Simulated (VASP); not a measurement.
OSZICAR of a VASP run on K$_{2}$S (antifluorite):

**OSZICAR**
```
       N       E                     dE             d eps       ncg     rms          rms(c)
DAV:   1     0.164182376698E+03    0.16418E+03   -0.11127E+04   512   0.129E+03
DAV:   2     0.763788999181E+01   -0.15654E+03   -0.15491E+03   568   0.341E+02
DAV:   3    -0.558617759807E+01   -0.13224E+02   -0.13197E+02   976   0.758E+01
DAV:   4    -0.589497916872E+01   -0.30880E+00   -0.30869E+00   720   0.110E+01
DAV:   5    -0.590831498083E+01   -0.13336E-01   -0.13336E-01   848   0.144E+00    0.596E+00
DAV:   6    -0.421887894739E+01    0.16894E+01   -0.56002E+00   616   0.945E+00    0.535E+00
DAV:   7    -0.411958395395E+01    0.99295E-01   -0.12280E+00   616   0.411E+00    0.424E+00
DAV:   8    -0.410782684742E+01    0.11757E-01   -0.24732E-01   552   0.223E+00    0.673E-01
DAV:   9    -0.409070552458E+01    0.17121E-01   -0.97512E-02   552   0.105E+00    0.426E-01
DAV:  10    -0.409165753360E+01   -0.95201E-03   -0.87018E-03   544   0.470E-01    0.228E-01
DAV:  11    -0.409087586353E+01    0.78167E-03   -0.30572E-03   544   0.254E-01    0.871E-02
DAV:  12    -0.409085224567E+01    0.23618E-04   -0.80011E-04   776   0.936E-02    0.307E-02
DAV:  13    -0.409084899244E+01    0.32532E-05   -0.54693E-05   608   0.370E-02    0.191E-02
DAV:  14    -0.409084873824E+01    0.25421E-06   -0.33886E-06   688   0.128E-02    0.779E-03
DAV:  15    -0.409084802972E+01    0.70852E-06   -0.38856E-06   440   0.110E-02    0.289E-03
DAV:  16    -0.409084801532E+01    0.14404E-07   -0.35641E-07   544   0.337E-03
   1 F= -.40908480E+01 E0= -.40908480E+01  d E =0.000000E+00
```

Problem. Which electronic solver shows in the log?

Solution. It is blocked Davidson (ALGO = Normal, or the opening steps of other solvers). The INCAR had ALGO = Normal.

Problem. Can the final energy be trusted as converged?

Solution. Self-consistency was reached. It stopped with EDIFF = 1E-7, NELM = 100 (vdW-DF2, plane waves, VASP's PBE PAW potentials (set 64)).

The compound is K2S in the antifluorite structure. It was relaxed first.
